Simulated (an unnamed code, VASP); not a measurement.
# SiO2 (P3_121) in two plane-wave programs, part 2 of 2

Aim: how closely do two programs agree when they are given the same cell, functional and k mesh? The cell is taken from a series of runs on this material, whose earlier steps may have relaxed, scaled, displaced or heated it; both programs get it as it stands.

VASP 6.6.1 and the unnamed code.

So far: Set-up; the unnamed code: relaxation of cell and atoms, PBEsol.

### 3. VASP: relaxation of cell and atoms, PBEsol

Level of this step: PBEsol; plane waves and PAW (Si, O) (VASP).

The same cell, functional and mesh now go to VASP, with its own data sets.

Lines of VASP's logs that name or quote its potential files are left out.

File INCAR:

```
SYSTEM = SiO2
PREC = Accurate
ENCUT = 600
EDIFF = 1E-07
NELM = 120
ISMEAR = 0
SIGMA = 0.01
LREAL = .FALSE.
ALGO = Normal
GGA = PS
NBANDS = 33
LORBIT = 11
LWAVE = .FALSE.
LCHARG = .FALSE.
ISIF = 3
IBRION = 2
NSW = 80
EDIFFG = -0.005
LASPH = .TRUE.
GGA_COMPAT = .FALSE.
NELMIN = 4
EFERMI = MIDGAP
KPAR = 2
```

File POSCAR:

```
SiO2
1.0
    4.9508190000      0.0000000000      0.0000000000
   -2.4754100000      4.2875350000      0.0000000000
    0.0000000000      0.0000000000      5.4429400000
Si O
3 6
Direct
    0.4707136334      0.0000000000      0.3333332721
    0.0000000267      0.4707135918      0.6666667279
    0.5292866584      0.5292866414      0.0000000000
    0.4126695787      0.2664251137      0.2141206774
    0.7335749620      0.1462444038      0.5474539495
    0.8537558633      0.5873304824      0.8807872216
    0.2664252623      0.4126695176      0.7858793226
    0.1462444111      0.7335748863      0.4525460505
    0.5873306452      0.8537558294      0.1192127784
```

File KPOINTS:

```
Automatic mesh
0
Gamma
7 7 5
0 0 0
```

Potentials, in the order of the species: Si and O (PBE family, release 64).

Command:

```bash
$ mpirun -np 2 vasp_std
```

Numbers of over 12 decimals in the logs are rounded to 6 here.

The log of the run:

```text
[banner, memory and clock lines left out]
running    2 mpi-ranks, on    1 nodes
 distrk:  each k-point on    1 cores,    2 groups
 distr:  one band on    1 cores,    1 groups

 POSCAR found type information on POSCAR SiO
 POSCAR found :  2 types and       9 ions
|                                                                             |
|               ----> ADVICE to this user running VASP <----                  |
|                                                                             |
|     You enforced a specific xc type in the INCAR file but a different       |
|     [... a line on the potential file left out ...]
|     I HOPE YOU KNOW WHAT YOU ARE DOING!                                     |
|                                                                             |

 LDA part: xc-table for (Slater+PW92), standard interpolation
 POSCAR, INCAR and KPOINTS ok, starting setup
 FFT: planning ... GRIDC
 FFT: planning ... GRID_SOFT
 FFT: planning ... GRID
 WAVECAR not read
 entering main loop
       N       E                     dE             d eps       ncg     rms          rms(c)
DAV:   1     0.299754569434E+03    0.29975E+03   -0.27209E+04  2112   0.150E+03
DAV:   2    -0.621732015882E+02   -0.36193E+03   -0.35013E+03  2751   0.322E+02
DAV:   3    -0.824282903566E+02   -0.20255E+02   -0.20168E+02  2671   0.801E+01
DAV:   4    -0.826583897478E+02   -0.23010E+00   -0.22982E+00  2655   0.953E+00
DAV:   5    -0.826619537749E+02   -0.35640E-02   -0.35624E-02  2640   0.117E+00    0.245E+01
DAV:   6    -0.741150815924E+02    0.85469E+01   -0.32359E+01  2527   0.303E+01    0.120E+01
DAV:   7    -0.740529567224E+02    0.62125E-01   -0.87259E-01  2576   0.468E+00    0.442E+00
DAV:   8    -0.740231657743E+02    0.29791E-01   -0.43568E-02  2600   0.163E+00    0.154E+00
DAV:   9    -0.740279518419E+02   -0.47861E-02   -0.17601E-02  2600   0.987E-01    0.338E-01
DAV:  10    -0.740297088634E+02   -0.17570E-02   -0.34997E-03  2584   0.309E-01    0.953E-02
DAV:  11    -0.740296596601E+02    0.49203E-04   -0.10800E-03  2648   0.188E-01    0.231E-02
DAV:  12    -0.740296630025E+02   -0.33423E-05   -0.37308E-05  2680   0.363E-02    0.164E-02
DAV:  13    -0.740296665499E+02   -0.35475E-05   -0.16687E-05  2608   0.214E-02    0.379E-03
DAV:  14    -0.740296670368E+02   -0.48685E-06   -0.65548E-07  2680   0.458E-03    0.778E-04
DAV:  15    -0.740296670291E+02    0.76525E-08   -0.56589E-08  1864   0.131E-03
   1 F= -.74029667E+02 E0= -.74029667E+02  d E =-.740297E+02
[...]
2 F= -.74029479E+02 E0= -.74029479E+02  d E =0.187779E-03
[...]
3 F= -.74029925E+02 E0= -.74029925E+02  d E =-.257845E-03
[...]
4 F= -.74029966E+02 E0= -.74029966E+02  d E =-.409528E-04
 trial-energy change:   -0.000041  1 .order   -0.000041   -0.000052   -0.000031
 step:   2.1796(harm=  2.1796)  dis= 0.00136  next Energy=   -74.029988 (dE=-0.635E-04)
 bond charge predicted
       N       E                     dE             d eps       ncg     rms          rms(c)
DAV:   1    -0.740299821528E+02   -0.16327E-04   -0.11021E-02  2120   0.679E-01    0.266E-02
DAV:   2    -0.740299905031E+02   -0.83503E-05   -0.16632E-04  2686   0.784E-02    0.123E-02
DAV:   3    -0.740299885480E+02    0.19551E-05   -0.32842E-06  2575   0.126E-02    0.723E-03
DAV:   4    -0.740299879781E+02    0.56989E-06   -0.24508E-06  2680   0.107E-02    0.141E-03
DAV:   5    -0.740299879996E+02   -0.21440E-07   -0.41792E-07  2406   0.393E-03
   5 F= -.74029988E+02 E0= -.74029988E+02  d E =-.631255E-04
 curvature:  -1.14 expect dE=-0.983E-05 dE for cont linesearch -0.480E-09
 trial: gam= 0.15575 g(F)=  0.840E-05 g(S)=  0.258E-06 ort = 0.160E-06 (trialstep = 0.114E+01)
 search vector abs. value=  0.102E-04
 reached required accuracy - stopping structural energy minimisation
```

From OUTCAR (step 3):

```text
ion  position               nearest neighbor table
   1  0.471  0.000  0.333-   4 1.62   8 1.62   9 1.62   5 1.62   3 3.08   2 3.08   2 3.08   3 3.08

  LATTYP: Found a hexagonal cell.
 ALAT       =     4.9508190000
 C/A-ratio  =     1.0994019373

 Subroutine GETGRP returns: Found  6 space group operations
 (whereof  2 operations were pure point group operations)

The static configuration has the point symmetry C_2 .
 The point group associated with its full space group is D_3 .

 Found     32 irreducible k-points:

   k-points           NKPTS =     32   k-points in BZ     NKDIM =     32   number of bands    NBANDS=     33

   dimension x,y,z NGX =    40 NGY =   40 NGZ =   48
   dimension x,y,z NGXF=    80 NGYF=   80 NGZF=   96

   ENCUT  =  600.0 eV  44.10 Ry    6.64 a.u.   9.89  9.89 10.87*2*pi/ulx,y,z

   NELECT =      48.0000    total number of electrons

 k-points in reciprocal lattice and weights: Automatic mesh
   0.00000000  0.00000000  0.00000000       0.004
   0.14285714  0.00000000  0.00000000       0.024
   0.28571429  0.00000000  0.00000000       0.024
   0.42857143  0.00000000  0.00000000       0.024
   0.14285714  0.14285714  0.00000000       0.024
   0.28571429  0.14285714  0.00000000       0.049
   0.42857143  0.14285714  0.00000000       0.024
   0.28571429  0.28571429  0.00000000       0.024
   0.00000000  0.00000000  0.20000000       0.008
[...]
0.42857143  0.14285714  0.40000000       0.049
   0.28571429  0.28571429  0.40000000       0.049

 average (electrostatic) potential at core
       1 -86.4286       2 -86.4286       3 -86.4285       4 -72.5076       5 -72.5076
       6 -72.5076       7 -72.5076       8 -72.5076       9 -72.5076

 E-fermi :   3.6878

 k-point     1 :       0.0000    0.0000    0.0000
  band No.  band energies     occupation
    ...
     20      -0.1578      2.00000
     21      -0.1578      2.00000
     22       0.1622      2.00000
     23       0.5215      2.00000
     24       0.5215      2.00000
     25       6.5458      0.00000
     26       9.8711      0.00000
     27       9.8711      0.00000
     28      10.3068      0.00000
     29      10.3068      0.00000
    ...

 k-point     2 :       0.1429    0.0000    0.0000
  band No.  band energies     occupation
    ...
     20      -0.2032      2.00000
     21      -0.1588      2.00000
     22       0.0857      2.00000
     23       0.5684      2.00000
     24       0.5916      2.00000
     25       6.8621      0.00000
     26       9.8319      0.00000
     27       9.8894      0.00000
     28      10.3335      0.00000
     29      10.4205      0.00000
    ...

 k-point     3 :       0.2857    0.0000    0.0000
  band No.  band energies     occupation
    ...
     20      -0.2502      2.00000
     21      -0.1618      2.00000
     22       0.0101      2.00000
     23       0.6016      2.00000
     24       0.7139      2.00000
     25       7.6503      0.00000
     26       9.8546      0.00000
     27       9.9171      0.00000
     28      10.4600      0.00000
     29      10.7022      0.00000
    ...

  Total       -0.0040150     -0.0040150      0.0039972      0.0000000     -0.0000000      0.0000000
  in kB       -0.0555730     -0.0555730      0.0553263      0.0000000     -0.0000000      0.0000000
  external PRESSURE =      -0.0186066 kB  Pullay stress =       0.0000000 kB

  energy-cutoff  :      600.00
  volume of cell :      115.75
      direct lattice vectors                 reciprocal lattice vectors
     4.953672362 -0.000000000 -0.000000000     0.201870436  0.116549975  0.000000000
    -2.476836681  4.290006084  0.000000000     0.000000000  0.233099903 -0.000000000
    -0.000000000  0.000000000  5.446925770     0.000000000 -0.000000000  0.183589798

 POSITION                                       TOTAL-FORCE (eV/Angst)
 -----------------------------------------------------------------------------------
      2.32983     -0.00000      1.81564         0.003022     -0.000000      0.000000
     -1.16492      2.01770      3.63128        -0.001511      0.002617      0.000000
      1.31192      2.27231     -0.00000        -0.001511     -0.002617      0.000000
      1.38426      1.14406      1.16596        -0.002451      0.004047      0.001440
      3.27076      0.62677      2.98160        -0.002279     -0.004146      0.001440
      2.77550      2.51917      4.79724         0.004730      0.000099      0.001440
      0.29866      1.77083      4.28097         0.004730     -0.000099     -0.001440
     -1.09258      3.14595      2.46533        -0.002451     -0.004047     -0.001440
      0.79392      3.66324      0.64968        -0.002279      0.004146     -0.001440
 -----------------------------------------------------------------------------------
    total drift:                               -0.000738      0.003527      0.000037

  FREE ENERGIE OF THE ION-ELECTRON SYSTEM (eV)
  ---------------------------------------------------
  free  energy   TOTEN  =       -74.0299879996 eV

  energy  without entropy=      -74.0299879996  energy(sigma->0) =      -74.02998800

 reached required accuracy - stopping structural energy minimisation

 total charge
# of ion       s       p       d       tot
------------------------------------------
    1        0.646   0.996   0.000   1.642
    2        0.646   0.996   0.000   1.642
    3        0.646   0.996   0.000   1.642
    4        1.541   3.679   0.000   5.220
    5        1.541   3.679   0.000   5.220
    6        1.541   3.679   0.000   5.220
    7        1.541   3.679   0.000   5.220
    8        1.541   3.679   0.000   5.220
    9        1.541   3.679   0.000   5.220
--------------------------------------------------
tot         11.185  25.063   0.000  36.248

[... 3 further parts left out ...]
```

CONTCAR:

```
SiO2
   1.00000000000000
     4.9536723615329521   -0.0000000003326646   -0.0000000000000000
    -2.4768366813427427    4.2900060836993577    0.0000000000000000
    -0.0000000000000000    0.0000000000000000    5.4469257697385594
  Si              O
     3     6
Direct
     0.4703245679527044    0.0000000000000157    0.3333332720999991
     0.0000000267000090    0.4703245263526865    0.6666667279000009
     0.5296757238472863    0.5296757068472958    0.0000000000000000
     0.4127806705508805    0.2666805199644039    0.2140581901391191
     0.7333195557356278    0.1461000893864958    0.5473914622391252
     0.8539001777134896    0.5872193905490986    0.8807247343391242
     0.2666806685643841    0.4127806094508703    0.7859418098608810
     0.1461000966865122    0.7333194800356266    0.4526085377608747
     0.5872195533490983    0.8539001438135028    0.1192752656608756
```

The run keeps the 6 symmetry operations of its start, so it cannot find a distortion of lower symmetry.

### 4. Comparison

Known differences besides the potentials themselves: fixed occupations in the unnamed code, narrow Gaussian smearing in VASP; the cutoff is 420 eV in the unnamed code and 600 eV in VASP; the unnamed code makes its cores anew for this functional, VASP keeps those of its PBE data sets; the unnamed code adds a Pulay correction to the stress that steers its cell, VASP none. Total energies have different zeros and are not compared.

Both answers:

| quantity | unnamed code | VASP | difference |
| --- | --- | --- | --- |
| volume (Å³) | 115.54 | 115.75 | -0.19 % |
| edge a after relaxation, in the typed setting (Å) | 4.951 | 4.954 | -0.06 % |
| edge c after relaxation, in the typed setting (Å) | 5.443 | 5.447 | -0.07 % |

### 5. Summary of results

| Item | Value |
| --- | --- |
| difference in volume (relaxation of cell and atoms, PBEsol) | -0.19 % |

In words: The difference in volume is -0.19 % (relaxation of cell and atoms, PBEsol), within the 1.2 % picked in this series as the mark of a large difference, as far as the stopping tolerances let one tell. Such differences can come from data sets, numerical settings and the points named under the comparisons, not from the functional's error against experiment.

[Lines on the potential files, build, host, timing and source positions are cut from VASP's logs without a mark.]

[Logs are printed without paths, hosts, clocks, repeated set-up lines and the standing remarks that a program may print on its own settings, such as how far it seeks lower states.]

[Hosts, paths, dates, database ids (printed as entryN), source tags and the programs' standing remarks are cut or masked in the printed files.]

[VASP runs that did not converge can be left out without a line of their own.]
